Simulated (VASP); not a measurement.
# AlVN (an interface model) in VASP: relaxation of the atoms with PBE

Aim: the relaxation of the atoms of AlVN (an interface model) with PBE.

All numbers are computed with VASP 6.6.1; they aren't measurements. Logs are shortened: lines on timing, memory, paths and dates and some standing lists are left out, and cuts for length are marked.

## Step 1: The structure

The cell holds a interface, 12 atoms: a = 2.912 Å, b = 2.912 Å, c = 26.033 Å, α = 90.00°, β = 90.00°, γ = 90.00°.

The cell was built by a generator and needn't be a form met in nature.

## Step 2: Relaxation of the atoms, PBE

INCAR

```
SYSTEM = AlVN
PREC     = Accurate       ! precision mode
ENCUT    = 520            ! plane-wave cutoff, eV
EDIFF    = 1E-7           ! SCF threshold, eV
ISMEAR   = 1              ! smearing method
SIGMA    = 0.1            ! smearing width, eV
LREAL    = .FALSE.        ! projectors in reciprocal space
LASPH    = .TRUE.         ! aspherical terms in the spheres
NELM     = 120            ! most SCF steps
ALGO     = Normal         ! electronic algorithm
ISIF     = 2              ! what is computed and relaxed
LWAVE    = .FALSE.        ! write WAVECAR
LCHARG   = .FALSE.        ! write CHGCAR
LDIPOL   = .TRUE.       
IDIPOL   = 3            
DIPOL    = 0.5 0.5 0.451
GGA      = PE             ! functional
IBRION   = 2              ! ionic algorithm
NSW      = 90             ! ionic steps
EDIFFG   = -0.02          ! ionic threshold
KPAR     = 4
```

KPOINTS

```
Automatic mesh
0
G
  11 11 1
  0 0 0
```

POSCAR

```
AlVN
1.0
    2.9124880100      0.0000000000      0.0000000000
    0.0000000000      2.9124880100      0.0000000000
    0.0000000000      0.0000000000     26.0333183600
V N Al
4 4 4
Selective dynamics
Direct
    0.0000000000      0.0000000000      0.2304738800  F F F
    0.5000000000      0.5000000000      0.3095817400  T T T
    0.0000000000      0.0000000000      0.3886896000  T T T
    0.5000000000      0.5000000000      0.4677974500  T T T
    0.5000000000      0.5000000000      0.2304738800  F F F
    0.0000000000      0.0000000000      0.3095817400  T T T
    0.5000000000      0.5000000000      0.3886896000  T T T
    0.0000000000      0.0000000000      0.4677974500  T T T
    0.0000000000      0.0000000000      0.5407808500  T T T
    0.5000000000      0.5000000000      0.6170305600  T T T
    0.0000000000      0.0000000000      0.6932802700  T T T
    0.5000000000      0.5000000000      0.7695261200  T T T
```

Potentials or basis: VASP PAW PBE potentials, release 64 (V_sv, N, Al).

The run is started by

```
cat potpaw_PBE.64/V_sv/POTCAR potpaw_PBE.64/N/POTCAR potpaw_PBE.64/Al/POTCAR > POTCAR
mpirun -np 4 vasp_std > vasp.out
```

OUTCAR:

```text
SYSTEM = AlVN
   PREC = Accurate
   ENCUT = 520
   EDIFF = 1E-7
   ISMEAR = 1
   LREAL = .FALSE.
   LASPH = .TRUE.
   NELM = 120
   ISIF = 2
   GGA = PE
   IBRION = 2
   NSW = 90
   EDIFFG = -0.02

 ion  position               nearest neighbor table
   1  0.000  0.000  0.230-   5 2.06   5 2.06   5 2.06   5 2.06   6 2.06   2 2.91   2 2.91   2 2.91
                             2 2.91
   2  0.500  0.500  0.310-   6 2.06   6 2.06   6 2.06   6 2.06   7 2.06   5 2.06   3 2.91   3 2.91
                             1 2.91   3 2.91   1 2.91   1 2.91   3 2.91   1 2.91
   3  0.000  0.000  0.389-   8 2.06   7 2.06   7 2.06   7 2.06   7 2.06   6 2.06   4 2.91   4 2.91
                             4 2.91   4 2.91   2 2.91   2 2.91   2 2.91   2 2.91
   4  0.500  0.500  0.468-   7 2.06   8 2.06   8 2.06   8 2.06   8 2.06   9 2.80   9 2.80   9 2.80
                             9 2.80   3 2.91   3 2.91   3 2.91   3 2.91
   5  0.500  0.500  0.230-   1 2.06   1 2.06   1 2.06   1 2.06   2 2.06
   6  0.000  0.000  0.310-   2 2.06   2 2.06   2 2.06   2 2.06   3 2.06   1 2.06
   7  0.500  0.500  0.389-   4 2.06   3 2.06   3 2.06   3 2.06   3 2.06   2 2.06
   8  0.000  0.000  0.468-   9 1.90   3 2.06   4 2.06   4 2.06   4 2.06   4 2.06
   9  0.000  0.000  0.541-   8 1.90   4 2.80   4 2.80   4 2.80   4 2.80  10 2.86  10 2.86  10 2.86
                            10 2.86
  10  0.500  0.500  0.617-  11 2.86  11 2.86  11 2.86  11 2.86   9 2.86   9 2.86   9 2.86   9 2.86

  11  0.000  0.000  0.693-  12 2.86  12 2.86  12 2.86  12 2.86  10 2.86  10 2.86  10 2.86  10 2.86

  12  0.500  0.500  0.770-  11 2.86  11 2.86  11 2.86  11 2.86

  LATTYP: Found a simple tetragonal cell.
 ALAT       =     2.9124880100
 C/A-ratio  =     8.9385152044

  Lattice vectors:

 A1 = (   2.9124880100,   0.0000000000,   0.0000000000)
 A2 = (   0.0000000000,   2.9124880100,   0.0000000000)
 A3 = (   0.0000000000,   0.0000000000,  26.0333183600)

Analysis of symmetry for initial positions (statically):
=====================================================================
 Subroutine PRICEL returns:
 Original cell was already a primitive cell.

 Routine SETGRP: Setting up the symmetry group for a
 simple tetragonal supercell.

 Subroutine GETGRP returns: Found  8 space group operations
 (whereof  8 operations were pure point group operations)
 out of a pool of 16 trial point group operations.

The static configuration has the point symmetry C_4v.

Analysis of symmetry for dynamics (positions and initial velocities):
=====================================================================
 Subroutine PRICEL returns:
 Original cell was already a primitive cell.

 Routine SETGRP: Setting up the symmetry group for a
 simple tetragonal supercell.

 Subroutine GETGRP returns: Found  8 space group operations
 (whereof  8 operations were pure point group operations)
 out of a pool of 16 trial point group operations.

The dynamic configuration has the point symmetry C_4v.

Analysis of constrained symmetry for selective dynamics:
=====================================================================
 Subroutine PRICEL returns:
 Original cell was already a primitive cell.

 Routine SETGRP: Setting up the symmetry group for a
 simple tetragonal supercell.

 Subroutine GETGRP returns: Found  8 space group operations
 (whereof  8 operations were pure point group operations)
 out of a pool of 16 trial point group operations.

The constrained configuration has the point symmetry C_4v.

 Subroutine INISYM returns: Found  8 space group operations
 (whereof  8 operations are pure point group operations),
 and found     1 'primitive' translations

----------------------------------------------------------------------------------------

                                     Primitive cell

  volume of cell :     220.8299

  direct lattice vectors                    reciprocal lattice vectors
     2.912488010  0.000000000  0.000000000     0.343349053  0.000000000  0.000000000
     0.000000000  2.912488010  0.000000000     0.000000000  0.343349053  0.000000000
     0.000000000  0.000000000 26.033318360     0.000000000  0.000000000  0.038412314

  length of vectors
     2.912488010  2.912488010 26.033318360     0.343349053  0.343349053  0.038412314

  position of ions in fractional coordinates (direct lattice)
     0.000000000  0.000000000  0.230473880
     0.500000000  0.500000000  0.309581740
[... 49 lines left out ...]

 Found     21 irreducible k-points:

 Following reciprocal coordinates:
            Coordinates               Weight
  0.000000  0.000000  0.000000      1.000000
  0.090909  0.000000  0.000000      4.000000
  0.181818  0.000000  0.000000      4.000000
  0.272727  0.000000  0.000000      4.000000
  0.363636  0.000000  0.000000      4.000000
  0.454545  0.000000  0.000000      4.000000
[... 13 lines left out ...]
  0.454545  0.363636  0.000000      8.000000
  0.454545  0.454545  0.000000      4.000000
   k-points           NKPTS =     21   k-points in BZ     NKDIM =     21   number of bands    NBANDS=     50
   number of dos      NEDOS =    301   number of ions     NIONS =     12
   total plane-waves  NPLWV = 112896
   dimension x,y,z NGX =    24 NGY =   24 NGZ =  196
   dimension x,y,z NGXF=    48 NGYF=   48 NGZF=  392
   ions per type =               4   4   4
   NGX,Y,Z   is equivalent  to a cutoff of  13.70, 13.70, 12.52 a.u.
   NGXF,Y,Z  is equivalent  to a cutoff of  27.40, 27.40, 25.03 a.u.
 SYSTEM =  AlVN
   PREC   = accura    normal or accurate (medium, high low for compatibility)
   ISTART =      0    job   : 0-new  1-cont  2-samecut
   ICHARG =      2    charge: 1-file 2-atom 10-const
   ISPIN  =      1    spin polarized calculation?
   LNONCOLLINEAR =      F non collinear calculations
   LSORBIT =      F    spin-orbit coupling
   LASPH  =      T    aspherical Exc in radial PAW
   ENCUT  =  520.0 eV  38.22 Ry    6.18 a.u.   5.42  5.42 48.40*2*pi/ulx,y,z
   NELM   =    120;   NELMIN=  2; NELMDL= -5     # of ELM steps
   EDIFF  = 0.1E-06   stopping-criterion for ELM
   LREAL  =      F    real-space projection
   EDIFFG = -.2E-01   stopping-criterion for IOM
   NSW    =     90    number of steps for IOM
   IBRION =      2    ionic relax: 0-MD 1-quasi-New 2-CG
   NFREE  =      1    steps in history (QN), initial steepest desc. (CG)
   ISIF   =      2    stress and relaxation
   ISYM   =      2    0-nonsym 1-usesym 2-fastsym
   POTIM  = 0.5000    time-step for ionic-motion
   TEBEG  =    0.0;   TEEND  =   0.0 temperature during run
   PSTRESS=    0.0 pullay stress
   NELECT =      84.0000    total number of electrons
   NUPDOWN=      -1.0000    fix difference up-down
   EMIN   =  10.00;   EMAX   =-10.00  energy-range for DOS
   EFERMI =   0.00;   METHOD = LEGACY
   ISMEAR =     1;   SIGMA  =   0.10  broadening in eV -4-tet -1-fermi 0-gaus
   EFERMI_NEDOS =   21; number of points for ismear=-14 and -15
   IALGO  =     38    algorithm
   IMIX   =      4    mixing-type and parameters
     AMIX     =   0.40;   BMIX     =  1.00
     AMIX_MAG =   1.60;   BMIX_MAG =  1.00
  volume/ion in A,a.u.               =      18.40       124.19
  Fermi-wavevector in a.u.,A,eV,Ry     =   1.186175  2.241545 19.143539  1.407010
  Thomas-Fermi vector in A             =   2.322353
   LORBIT       =      0    0 simple, 1 ext, 2 COOP (PROOUT), +10 PAW based schemes
   GGA     = PE    functional components
   LHFCALC =     F    Hartree Fock is set to
   AEXX    =    0.0000 exact exchange contribution
   IVDW    =     0    specifies the selected vdW correction
   LEPSILON=     F    determine dielectric tensor
   LRPA    =     F    only Hartree local field effects (RPA)
 conjugate gradient relaxation of ions
 non-spin polarized calculation
 Methfessel and Paxton  Order N= 1 SIGMA  =   0.10
  energy-cutoff  :      520.00
  volume of cell :      220.83
 maximum number of plane-waves:      6033
 NGX is ok and might be reduce to    24
   NGX = 11   NGY = 11   NGZ = 97

--------------------------------------- Ionic step        1  -------------------------------------------

 number of electron      84.0000010 magnetization

 Free energy of the ion-electron system (eV)
  ---------------------------------------------------
  ext. energy  EPLUGINS =         0.00000000
  ---------------------------------------------------
  free energy    TOTEN  =       -90.51090834 eV

  energy without entropy =      -90.50921575  energy(sigma->0) =      -90.51034414

------------------------ aborting loop because EDIFF is reached ----------------------------------------

  FORCE on cell =-STRESS in cart. coord.  units (eV):
  Direction    XX          YY          ZZ          XY          YZ          ZX
  --------------------------------------------------------------------------------------
  -------------------------------------------------------------------------------------
  Total       -4.4755557     -4.4755557      0.5737544      0.0000000      0.0000000      0.0000000
  in kB      -32.4713040    -32.4713040      4.1627355      0.0000000      0.0000000      0.0000000
  external PRESSURE =     -20.2599575 kB  Pullay stress =       0.0000000 kB
[... 27 lines left out ...]
  FREE ENERGIE OF THE ION-ELECTRON SYSTEM (eV)
  ---------------------------------------------------
  free  energy   TOTEN  =       -90.5109083369 eV

  energy  without entropy=      -90.5092157451  energy(sigma->0) =      -90.51034414

 dipolmoment           0.000000      0.000000     -0.006252 electrons x Angstroem

--------------------------------------- Ionic step        2  -------------------------------------------

 number of electron      84.0000016 magnetization

------------------------ aborting loop because EDIFF is reached ----------------------------------------
[... 81 lines left out ...]
  FREE ENERGIE OF THE ION-ELECTRON SYSTEM (eV)
  ---------------------------------------------------
  free  energy   TOTEN  =       -90.7186577668 eV

  energy  without entropy=      -90.7190561421  energy(sigma->0) =      -90.71879056

[... ionic steps 4 to 24 ...]

--------------------------------------- Ionic step       25  -------------------------------------------

 number of electron      84.0000015 magnetization

------------------------ aborting loop because EDIFF is reached ----------------------------------------
[... 87 lines left out ...]
--------------------------------------- Ionic step       27  -------------------------------------------

 number of electron      84.0000015 magnetization

 dipolmoment           0.000000      0.000000      0.045530 electrons x Angstroem

 Free energy of the ion-electron system (eV)
  ---------------------------------------------------
  ext. energy  EPLUGINS =         0.00000000
  ---------------------------------------------------
  free energy    TOTEN  =       -90.85058055 eV

  energy without entropy =      -90.85742364  energy(sigma->0) =      -90.85286158

 E-fermi :   4.7947     XC(G=0):  -8.1451

 val. band max:        4.7594674249   @ k =   0.0909   0.0909   0.0000
 cond. band min:       4.7987686136   @ k =   0.1818   0.0909   0.0000
 fundamental gap:      0.0393011886
 Fermi energy:         4.7947320846

 k-point     1 :       0.0000    0.0000    0.0000
  band No.  band energies     occupation
      1     -60.5219      2.00000
      2     -60.4488      2.00000
      3     -60.4363      2.00000
      4     -60.3337      2.00000
      5     -34.4876      2.00000
      6     -34.3378      2.00000
[... 1102 lines left out ...]
     49       5.8041     -0.00000
     50       5.9865     -0.00000

------------------------ aborting loop because EDIFF is reached ----------------------------------------

 vacuum level on the upper side and lower side of the slab       (xc-potential included)        -0.313        -1.017

  FORCE on cell =-STRESS in cart. coord.  units (eV):
  Direction    XX          YY          ZZ          XY          YZ          ZX
  --------------------------------------------------------------------------------------
  -------------------------------------------------------------------------------------
  Total       -5.4330223     -5.4330223     -0.0073384      0.0000000     -0.0000000      0.0000000
  in kB      -39.4179692    -39.4179692     -0.0532419      0.0000000     -0.0000000      0.0000000
  external PRESSURE =     -26.2963935 kB  Pullay stress =       0.0000000 kB
[... 27 lines left out ...]
  FREE ENERGIE OF THE ION-ELECTRON SYSTEM (eV)
  ---------------------------------------------------
  free  energy   TOTEN  =       -90.8505805544 eV

  energy  without entropy=      -90.8574236383  energy(sigma->0) =      -90.85286158

 reached required accuracy - stopping structural energy minimisation

 vacuum level on the upper side and lower side of the slab         8.320         7.595
```

Run time: 29 min. Hardware: 4 MPI ranks of AMD EPYC 9R45 (Zen 5), shared host; peak memory 0.45 GiB.

What came out:

* Free energy: -90.8506 eV
* Energy gained by relaxing: 28.3 meV/atom
* Ionic steps: 27
* Band gap on the k mesh: none (metal or under the smearing width)

The path:
| step | energy change (eV) | largest force (eV/Å) | pressure (GPa) |
| --- | --- | --- | --- |
| 1 | 0.0000 | 2.6108 | -2.03 |
| 2 | -0.1834 | 2.3403 | -2.03 |
| 3 | -0.2077 | 2.1413 | -1.80 |
| 4 | -0.2879 | 1.8247 | -1.73 |
| 5 | -0.3062 | 1.9254 | -1.62 |
| 6 | -0.3250 | 2.0210 | -1.88 |
| 7 | -0.3250 | 2.0229 | -1.89 |
| 8 | -0.3299 | 2.0595 | -1.88 |
| 9 | -0.3300 | 2.0669 | -1.87 |
| 10 | -0.3311 | 2.0550 | -1.89 |
| 11 | -0.3319 | 2.0347 | -1.91 |
| 12 | -0.3327 | 2.0514 | -1.96 |
| 13 | -0.3330 | 2.0669 | -2.01 |
| 14 | -0.3335 | 2.0730 | -2.02 |
| 15 | -0.3346 | 2.0910 | -2.06 |
| 16 | -0.3348 | 2.1288 | -2.14 |
| 17 | -0.3350 | 2.1126 | -2.11 |
| 18 | -0.3359 | 2.0929 | -2.16 |
| 19 | -0.3376 | 2.0348 | -2.29 |
| 20 | -0.3368 | 2.0054 | -2.55 |
| 21 | -0.3379 | 1.9940 | -2.39 |
| 22 | -0.3388 | 1.9805 | -2.50 |
| 23 | -0.3389 | 1.9749 | -2.54 |
| 24 | -0.3395 | 1.9783 | -2.59 |
| 25 | -0.3396 | 1.9795 | -2.61 |
| 26 | -0.3396 | 1.9797 | -2.61 |
| 27 | -0.3397 | 1.9764 | -2.63 |

Final structure:
```
CELL_PARAMETERS angstrom
2.91249 0.00000 0.00000
0.00000 2.91249 0.00000
0.00000 0.00000 26.03332
ATOMIC_POSITIONS crystal
V 0.00000 0.00000 0.23047
V 0.50000 0.50000 0.30618
V 0.00000 0.00000 0.39155
V 0.50000 0.50000 0.46190
N 0.50000 0.50000 0.23047
N 0.00000 0.00000 0.30687
N 0.50000 0.50000 0.38700
N 0.00000 0.00000 0.47277
Al 0.00000 0.00000 0.54843
Al 0.50000 0.50000 0.62197
Al 0.00000 0.00000 0.69830
Al 0.50000 0.50000 0.77447
```

Levels at points of the mesh, in eV from the Fermi level:
```tsv
k point	band 38	band 39	band 40	band 41	band 42	band 43	band 44	band 45	band 46	band 47
(0.00, 0.00, 0.00)	-2.49	-2.04	-1.59	-0.93	-0.93	-0.77	-0.34	-0.14	0.17	0.20
```

Caveat: the run has no spin polarisation. With open d or f shells a metallic result of PBE can be an artefact of self-interaction; +U or a hybrid may open a gap.
